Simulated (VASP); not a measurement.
# SiMo3: accuracy against cost in the speed settings and precision settings

Aim: find what the speed settings and precision settings change for SiMo3, and what they cost. The series runs use LDA. The speed settings tried: KPAR = 1, NCORE = 1; KPAR = 1, NCORE = 2; KPAR = 1, NCORE = 8; KPAR = 2, NCORE = 1; KPAR = 2, NCORE = 4; KPAR = 8, NCORE = 1; LREAL = Auto; NSIM = 1; NSIM = 8; ALGO = Fast; ISYM = 0; PREC = Normal; LPLANE = .FALSE.. The precision settings tried: PREC = Low; PREC = Medium; PREC = Normal; PREC = Single; PREC = Accurate; LREAL = Auto; ADDGRID = .TRUE.; LASPH = .FALSE.. The start is a cell from a database of measured crystal structures.

Method: LDA; plane waves and PAW (Si, Mo_sv), in VASP 6.6.1.

### Step 1. The starting structure

The structure is cubic, space group Pm-3n (No. 223). The conventional cell has a = 4.889 Å, b = 4.889 Å, c = 4.889 Å, α = 90.00°, β = 90.00°, γ = 90.00°. Si has 12 Mo at 2.73 Å nearest. Nearest to Mo lie 2 Mo at 2.44 Å and 4 Si at 2.73 Å. Farther neighbours are not listed.

Structure file:

```cif
data_structure
_symmetry_space_group_name_H-M 'Pm-3n'
_symmetry_Int_Tables_number 223
_cell_length_a 4.8890
_cell_length_b 4.8890
_cell_length_c 4.8890
_cell_angle_alpha 90.000
_cell_angle_beta 90.000
_cell_angle_gamma 90.000
_cell_volume 116.86
loop_
_atom_site_label
_atom_site_type_symbol
_atom_site_symmetry_multiplicity
_atom_site_Wyckoff_symbol
_atom_site_fract_x
_atom_site_fract_y
_atom_site_fract_z
_atom_site_occupancy
Si1 Si 2 a 0.00000 0.00000 0.00000 1
Mo1 Mo 6 c 0.25000 0.00000 0.50000 1
```

### Step 2. Speed settings: KPAR = 1, NCORE = 1

KPAR splits the ranks over k-points and NCORE shares a band among ranks; these and NSIM or LPLANE change the time, not the physics, while LREAL, PREC, ALGO and ISYM can move both. LDA, the lowest rung, knows the local density alone.

Contents of INCAR:

```
SYSTEM = SiMo3
PREC = Accurate
ENCUT = 400
EDIFF = 1E-06
NELM = 100
ISMEAR = -1
SIGMA = 0.05
LREAL = .FALSE.
ALGO = Normal
GGA = CA
NBANDS = 57
LASPH = .TRUE.
LORBIT = 11
LWAVE = .FALSE.
LCHARG = .FALSE.
KPAR = 1
NCORE = 1
ISIF = 2
```

Contents of POSCAR:

```
SiMo3
1.0
    4.8890000000      0.0000000000      0.0000000000
    0.0000000000      4.8890000000      0.0000000000
    0.0000000000      0.0000000000      4.8890000000
Si Mo
2 6
Direct
    0.0000000000      0.0000000000      0.0000000000
    0.5000000000      0.5000000000      0.5000000000
    0.2500000000      0.0000000000      0.5000000000
    0.5000000000      0.7500000000      0.0000000000
    0.7500000000      0.0000000000      0.5000000000
    0.5000000000      0.2500000000      0.0000000000
    0.0000000000      0.5000000000      0.7500000000
    0.0000000000      0.5000000000      0.2500000000
```

Contents of KPOINTS:

```
Automatic mesh
0
Gamma
5 5 5
0 0 0
```

PAW data sets: Si and Mo_sv (PBE family, release 64).

Run with:

```bash
> mpirun -np 8 vasp_std
```

What it wrote:

```text
[banner, memory and clock lines left out]
running    8 mpi-ranks, on    1 nodes
 distrk:  each k-point on    8 cores,    1 groups
 distr:  one band on    1 cores,    8 groups

 POSCAR found type information on POSCAR SiMo
 POSCAR found :  2 types and       8 ions
|                                                                             |
|           W    W    AA    RRRRR   N    N  II  N    N   GGGG   !!!           |
|           W    W   A  A   R    R  NN   N  II  NN   N  G    G  !!!           |
|           W    W  A    A  R    R  N N  N  II  N N  N  G       !!!           |
|           W WW W  AAAAAA  RRRRR   N  N N  II  N  N N  G  GGG   !            |
|           WW  WW  A    A  R   R   N   NN  II  N   NN  G    G                |
|           W    W  A    A  R    R  N    N  II  N    N   GGGG   !!!           |
|                                                                             |
|     For optimal performance we recommend to set                             |
|       NCORE = 2 up to number-of-cores-per-socket                            |
|     NCORE specifies how many cores store one orbital (NPAR=cpu/NCORE).      |
|     This setting can greatly improve the performance of VASP for DFT.       |
|     The default, NCORE=1 might be grossly inefficient on modern             |
|     multi-core architectures or massively parallel machines. Do your        |
|     Unfortunately you need to use the default for GW and RPA                |
|     calculations (for HF NCORE is supported but not extensively tested      |
|     yet).                                                                   |
|                                                                             |

|                                                                             |
|               ----> ADVICE to this user running VASP <----                  |
|                                                                             |
|     You enforced a specific xc type in the INCAR file but a different       |
|     [... a line on the potential file left out ...]
|     I HOPE YOU KNOW WHAT YOU ARE DOING!                                     |
|                                                                             |

 LDA part: xc-table for (Slater(with rela. corr.)+CA(PZ))
 , standard interpolation
|                                                                             |
|           W    W    AA    RRRRR   N    N  II  N    N   GGGG   !!!           |
|           W    W   A  A   R    R  NN   N  II  NN   N  G    G  !!!           |
|           W    W  A    A  R    R  N N  N  II  N N  N  G       !!!           |
|           W WW W  AAAAAA  RRRRR   N  N N  II  N  N N  G  GGG   !            |
|           WW  WW  A    A  R   R   N   NN  II  N   NN  G    G                |
|           W    W  A    A  R    R  N    N  II  N    N   GGGG   !!!           |
|                                                                             |
|     The number of bands has been changed from the values supplied in        |
|     The orbitals not found in the WAVECAR file will be initialized with     |
|     random numbers, which is usually adequate. For correlated               |
|     calculations, however, you should redo the groundstate calculation.     |
|     I found NBANDS = 57. Now, NBANDS = 64.                                  |
|                                                                             |

 POSCAR, INCAR and KPOINTS ok, starting setup
 FFT: planning ... GRIDC
 FFT: planning ... GRID_SOFT
 FFT: planning ... GRID
 WAVECAR not read
 entering main loop
       N       E                     dE             d eps       ncg     rms          rms(c)
DAV:   1     0.951939134104E+03    0.95194E+03   -0.47595E+04  1296   0.121E+03
DAV:   2    -0.577137414279E+02   -0.10097E+04   -0.97199E+03  1400   0.431E+02
DAV:   3    -0.922614561845E+02   -0.34548E+02   -0.33348E+02  1568   0.782E+01
DAV:   4    -0.927944153611E+02   -0.53296E+00   -0.53127E+00  1440   0.858E+00
DAV:   5    -0.928005937176E+02   -0.61784E-02   -0.61761E-02  1520   0.922E-01    0.471E+01
DAV:   6    -0.883636369383E+02    0.44370E+01   -0.12260E+01  1392   0.157E+01    0.125E+01
DAV:   7    -0.879873333111E+02    0.37630E+00   -0.80007E-01  1528   0.356E+00    0.330E+00
DAV:   8    -0.879219901816E+02    0.65343E-01   -0.92215E-02  1384   0.975E-01    0.604E-01
DAV:   9    -0.879202821908E+02    0.17080E-02   -0.46468E-03  1424   0.270E-01    0.294E-01
DAV:  10    -0.879199953606E+02    0.28683E-03   -0.48683E-04  1512   0.125E-01    0.111E-01
DAV:  11    -0.879200030699E+02   -0.77093E-05   -0.15124E-05  1512   0.197E-02    0.218E-02
DAV:  12    -0.879200013765E+02    0.16934E-05   -0.71994E-06  1432   0.138E-02    0.145E-03
DAV:  13    -0.879200013782E+02   -0.17099E-08   -0.80690E-08   800   0.137E-03
   1 F= -.87920001E+02 E0= -.87909466E+02  d E =-.210699E-01
```

Wall time 4.4 s (8 MPI ranks of Intel Xeon 6975P-C (Granite Rapids), shared host); peak memory 0.9 GiB; 25 s of CPU time.

Lines that name or quote the potential files are left out of all logs, and their timing lines are given in words.

Parts of OUTCAR (step 2):

```text
ion  position               nearest neighbor table
   1  0.000  0.000  0.000-   3 2.73   4 2.73   5 2.73   6 2.73   7 2.73   8 2.73   3 2.73   5 2.73
                             7 2.73   8 2.73   4 2.73   6 2.73
   2  0.500  0.500  0.500-   3 2.73   4 2.73   5 2.73   6 2.73   7 2.73   8 2.73   4 2.73   6 2.73
                             3 2.73   5 2.73   7 2.73   8 2.73
   3  0.250  0.000  0.500-   5 2.44   5 2.44   1 2.73   1 2.73   2 2.73   2 2.73   8 2.99   4 2.99
                             4 2.99   6 2.99   6 2.99   7 2.99   8 2.99   7 2.99
   4  0.500  0.750  0.000-   6 2.44   6 2.44   1 2.73   2 2.73   2 2.73   1 2.73   8 2.99   5 2.99
                             3 2.99   5 2.99   3 2.99   7 2.99   7 2.99   8 2.99
   5  0.750  0.000  0.500-   3 2.44   3 2.44   1 2.73   1 2.73   2 2.73   2 2.73   8 2.99   4 2.99
                             4 2.99   6 2.99   6 2.99   7 2.99   8 2.99   7 2.99
   6  0.500  0.250  0.000-   4 2.44   4 2.44   1 2.73   2 2.73   2 2.73   1 2.73   8 2.99   3 2.99
                             3 2.99   5 2.99   5 2.99   7 2.99   7 2.99   8 2.99
   7  0.000  0.500  0.750-   8 2.44   8 2.44   1 2.73   2 2.73   1 2.73   2 2.73   3 2.99   4 2.99
                             5 2.99   3 2.99   5 2.99   6 2.99   4 2.99   6 2.99
   8  0.000  0.500  0.250-   7 2.44   7 2.44   1 2.73   2 2.73   1 2.73   2 2.73   3 2.99   4 2.99
                             5 2.99   3 2.99   5 2.99   6 2.99   4 2.99   6 2.99

  LATTYP: Found a simple cubic cell.
 ALAT       =     4.8890000000

 Subroutine GETGRP returns: Found 48 space group operations
 (whereof 24 operations were pure point group operations)

The static configuration has the point symmetry T_h .
 The point group associated with its full space group is O_h .

 Found     10 irreducible k-points:

   k-points           NKPTS =     10   k-points in BZ     NKDIM =     10   number of bands    NBANDS=     64

   dimension x,y,z NGX =    32 NGY =   32 NGZ =   32
   dimension x,y,z NGXF=    64 NGYF=   64 NGZF=   64

   ENCUT  =  400.0 eV  29.40 Ry    5.42 a.u.   7.97  7.97  7.97*2*pi/ulx,y,z

   NELECT =      92.0000    total number of electrons

 k-points in reciprocal lattice and weights: Automatic mesh
   0.00000000  0.00000000  0.00000000       0.008
   0.20000000  0.00000000  0.00000000       0.048
   0.40000000  0.00000000  0.00000000       0.048
   0.20000000  0.20000000  0.00000000       0.096
   0.40000000  0.20000000  0.00000000       0.192
   0.40000000  0.40000000  0.00000000       0.096
   0.20000000  0.20000000  0.20000000       0.064
   0.40000000  0.20000000  0.20000000       0.192
   0.40000000  0.40000000  0.20000000       0.192
   0.40000000  0.40000000  0.40000000       0.064

 average (electrostatic) potential at core
       1 -76.4810       2 -76.4810       3 -68.7548       4 -68.7548       5 -68.7548
       6 -68.7548       7 -68.7548       8 -68.7548

 E-fermi :  12.5493

 k-point     1 :       0.0000    0.0000    0.0000
  band No.  band energies     occupation
    ...
     40      10.3601      2.00000
     41      10.3601      2.00000
     42      10.3601      2.00000
     43      10.9469      2.00000
     44      10.9469      2.00000
     45      13.7562      0.00000
     46      13.7562      0.00000
     47      13.7562      0.00000
     48      14.5112      0.00000
     49      14.8908      0.00000
    ...

 k-point     2 :       0.2000    0.0000    0.0000
  band No.  band energies     occupation
    ...
     40      10.3336      2.00000
     41      10.5787      2.00000
     42      10.5787      2.00000
     43      11.0603      2.00000
     44      11.1428      2.00000
     45      13.1306      0.00002
     46      13.5394      0.00000
     47      13.5394      0.00000
     48      14.3924      0.00000
     49      14.5467      0.00000
    ...

 k-point     3 :       0.4000    0.0000    0.0000
  band No.  band energies     occupation
    ...
     41      10.2494      2.00000
     42      10.2494      2.00000
     43      10.8410      2.00000
     44      11.0222      2.00000
     45      12.2335      1.99639
     46      13.4191      0.00000
     47      13.4191      0.00000
     48      13.7223      0.00000
     49      14.0315      0.00000
     50      14.1274      0.00000
    ...

  Total       -6.3048998     -6.3048998     -6.3048998     -0.0000000     -0.0000000     -0.0000000
  in kB      -86.4427664    -86.4427664    -86.4427664     -0.0000000     -0.0000000     -0.0000000
  external PRESSURE =     -86.4427664 kB  Pullay stress =       0.0000000 kB

  energy-cutoff  :      400.00
  volume of cell :      116.86
      direct lattice vectors                 reciprocal lattice vectors
     4.889000000  0.000000000  0.000000000     0.204540806  0.000000000  0.000000000
     0.000000000  4.889000000  0.000000000     0.000000000  0.204540806  0.000000000
     0.000000000  0.000000000  4.889000000     0.000000000  0.000000000  0.204540806

 POSITION                                       TOTAL-FORCE (eV/Angst)
 -----------------------------------------------------------------------------------
      0.00000      0.00000      0.00000         0.000000      0.000000     -0.000000
      2.44450      2.44450      2.44450         0.000000      0.000000     -0.000000
      1.22225      0.00000      2.44450        -0.000000     -0.000000      0.000000
      2.44450      3.66675      0.00000        -0.000000      0.000000      0.000000
      3.66675      0.00000      2.44450         0.000000      0.000000     -0.000000
      2.44450      1.22225      0.00000         0.000000      0.000000     -0.000000
      0.00000      2.44450      3.66675         0.000000      0.000000     -0.000000
      0.00000      2.44450      1.22225         0.000000     -0.000000      0.000000
 -----------------------------------------------------------------------------------
    total drift:                                0.000000     -0.000000     -0.000000

  FREE ENERGIE OF THE ION-ELECTRON SYSTEM (eV)
  ---------------------------------------------------
  free  energy   TOTEN  =       -87.9200013782 eV

  energy  without entropy=      -87.8989314295  energy(sigma->0) =      -87.90946640

 total charge
# of ion       s       p       d       tot
------------------------------------------
    1        0.711   0.895   0.000   1.606
    2        0.711   0.895   0.000   1.606
    3        2.336   6.196   4.111  12.642
    4        2.336   6.196   4.111  12.642
    5        2.336   6.196   4.111  12.642
    6        2.336   6.196   4.111  12.642
    7        2.336   6.196   4.111  12.642
    8        2.336   6.196   4.111  12.642
--------------------------------------------------
tot         15.437  38.964  24.663  79.064

[... 3 further parts left out ...]
```

The k-mesh is coarse for a metal. The PAW data sets were made with PBE, though LDA sets exist; this is a small mismatch.

This step gave:

* SCF cycles: 13
* electrons: 92
* bands: 64
* irreducible k-points: 10
* symmetry operations: 48
* free energy (TOTEN): -87.9200 eV
* energy at zero smearing: -87.9095 eV
* Fermi energy: 12.55 eV
* pressure: -8.644 GPa
* metallic: yes

The series starts at -10.9887 eV an atom and -8.64 GPa, after 13 cycles in 4.4 s.

### Step 3. Speed settings: KPAR = 1, NCORE = 2

INCAR: that of step 2 with these lines changed.

```diff
@@ -16,3 +16,3 @@
 KPAR = 1
-NCORE = 1
+NCORE = 2
 ISIF = 2
```

POSCAR is that of step 2.

KPOINTS is that of step 2.

Run with:

```bash
> mpirun -np 8 vasp_std
```

What it wrote:

```text
[banner, memory and clock lines left out]
running    8 mpi-ranks, on    1 nodes
[...]
[... a notice as in an earlier step ...]

 LDA part: xc-table for (Slater(with rela. corr.)+CA(PZ))
 , standard interpolation
|                                                                             |
|           W    W    AA    RRRRR   N    N  II  N    N   GGGG   !!!           |
|           W    W   A  A   R    R  NN   N  II  NN   N  G    G  !!!           |
|           W    W  A    A  R    R  N N  N  II  N N  N  G       !!!           |
|           W WW W  AAAAAA  RRRRR   N  N N  II  N  N N  G  GGG   !            |
|           WW  WW  A    A  R   R   N   NN  II  N   NN  G    G                |
|           W    W  A    A  R    R  N    N  II  N    N   GGGG   !!!           |
|                                                                             |
|     The number of bands has been changed from the values supplied in        |
|     The orbitals not found in the WAVECAR file will be initialized with     |
|     random numbers, which is usually adequate. For correlated               |
|     calculations, however, you should redo the groundstate calculation.     |
|     I found NBANDS = 57. Now, NBANDS = 60.                                  |
|                                                                             |

 POSCAR, INCAR and KPOINTS ok, starting setup
[...]
entering main loop
       N       E                     dE             d eps       ncg     rms          rms(c)
DAV:   1     0.960016802949E+03    0.96002E+03   -0.48620E+04  1208   0.130E+03
DAV:   2    -0.554327882515E+02   -0.10154E+04   -0.98154E+03  1316   0.454E+02
DAV:   3    -0.921123253537E+02   -0.36680E+02   -0.35531E+02  1512   0.819E+01
DAV:   4    -0.927874846595E+02   -0.67516E+00   -0.66810E+00  1448   0.949E+00
[...]
DAV:  11    -0.879200033686E+02   -0.58456E-05   -0.47489E-05  1436   0.339E-02    0.223E-02
DAV:  12    -0.879200014075E+02    0.19611E-05   -0.11680E-05  1376   0.183E-02    0.355E-03
DAV:  13    -0.879200013794E+02    0.28091E-07   -0.18490E-07   740   0.193E-03
   1 F= -.87920001E+02 E0= -.87909466E+02  d E =-.210699E-01
```

The job ended after 4.6 s (8 MPI ranks; peak memory 0.88 GiB).

Parts of OUTCAR (step 3):

```text
  Total       -6.3022894     -6.3022894     -6.3022894     -0.0000000      0.0000000      0.0000000
  in kB      -86.4069770    -86.4069770    -86.4069770     -0.0000000      0.0000000      0.0000000
  external PRESSURE =     -86.4069770 kB  Pullay stress =       0.0000000 kB

 POSITION                                       TOTAL-FORCE (eV/Angst)
 -----------------------------------------------------------------------------------
      0.00000      0.00000      0.00000        -0.000000      0.000000     -0.000000
      2.44450      2.44450      2.44450        -0.000000      0.000000     -0.000000
      1.22225      0.00000      2.44450         0.000000     -0.000000     -0.000000
      2.44450      3.66675      0.00000         0.000000      0.000000      0.000000
      3.66675      0.00000      2.44450        -0.000000      0.000000      0.000000
      2.44450      1.22225      0.00000         0.000000      0.000000     -0.000000
      0.00000      2.44450      3.66675        -0.000000     -0.000000     -0.000000
      0.00000      2.44450      1.22225        -0.000000     -0.000000     -0.000000
 -----------------------------------------------------------------------------------
    total drift:                                0.000000     -0.000000     -0.000000

  FREE ENERGIE OF THE ION-ELECTRON SYSTEM (eV)
  ---------------------------------------------------
  free  energy   TOTEN  =       -87.9200013794 eV

  energy  without entropy=      -87.8989315293  energy(sigma->0) =      -87.90946645

[... 1 part as in an earlier step ...]

[... 2 further parts left out ...]
[key lines of the parts left out:]
E-fermi :  12.5493
```

Against the first of the series the energy stays within 0.01 meV an atom and the pressure within 0.01 GPa, after 13 cycles in 4.6 s.

(Part 1 of 4 ends here.)

[Lines on the potential files, build, host, timing and source positions are cut from VASP's logs without a mark.]

[Logs are printed without paths, hosts, clocks, repeated set-up lines and the standing remarks that a program may print on its own settings, such as how far it seeks lower states.]

[Hosts, paths, dates, database ids (printed as entryN), source tags and the programs' standing remarks are cut or masked in the printed files.]

[A measured line is paired with the nearest computed mode of its activity, which favours agreement.]

[In band tables of VASP the shares of atoms and orbitals are scaled to a sum of 1 inside the atoms' spheres.]
